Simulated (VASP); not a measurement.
Write the native input for VASP 6.6.1 that does the following.

- Task: single point
- Functional: PBE
- Dispersion: D3(BJ)
- Potentials or basis: VASP PAW PBE potentials, release 64 (Sn_d, O, S)
- Cutoff: 520 eV
- k mesh: 9 × 9 × 1
- Occupations: gaussian, width 0.02 eV
- Spin: no spin polarisation
- Dipole correction: yes
- Further INCAR settings: ALGO = Normal; EDIFF = 1e-06; NBANDS = 20

The structure of SnSO lies in POSCAR:

```
SnSO
1.0
    3.4402991252      0.0000000000      0.0000000000
   -1.7201495626      2.9793864390      0.0000000000
    0.0000000000      0.0000000000     32.0000000000
Sn O S
1 1 1
Direct
    0.0000000000      0.0000000000      0.5061503060
    0.3333333333      0.6666666667      0.5358362355
    0.6666666667      0.3333333333      0.4580134585
```

The cell was built by a generator and needn't be a form met in nature.

These files were run (other wordings do the same):

INCAR

```
ALGO = Normal
DIPOL = 0.5 0.5 0.500
EDIFF = 1E-6
ENCUT = 520
GGA = PE
IDIPOL = 3
ISIF = 2
ISMEAR = 0
IVDW = 12
LASPH = T
LCHARG = F
LDIPOL = T
LREAL = F
LWAVE = F
NBANDS = 20
NELM = 100
PREC = Accurate
SIGMA = 0.02
```

KPOINTS

```
k-points
0
Gamma
  9 9 1
```

Potentials or basis: VASP PAW PBE potentials, release 64 (Sn_d, O, S).

Run with:

```sh
$ cat potpaw_PBE.64/Sn_d/POTCAR potpaw_PBE.64/O/POTCAR potpaw_PBE.64/S/POTCAR > POTCAR
$ mpirun -np 1 vasp_std > vasp.out
```

Results of the run:

```json
{"Largest force": "0.062 eV/Å", "Band gap on the k mesh": "0.82 eV, direct", "Dispersion energy per atom": "-0.177 eV"}
```

Caveat: spin-orbit coupling is left out, which moves the levels of the heavy elements.

Run time: 110 s on 1 thread of Intel(R) Xeon(R) Platinum 8488C (Sapphire Rapids), with other jobs on the host, peak memory 0.48 GiB.
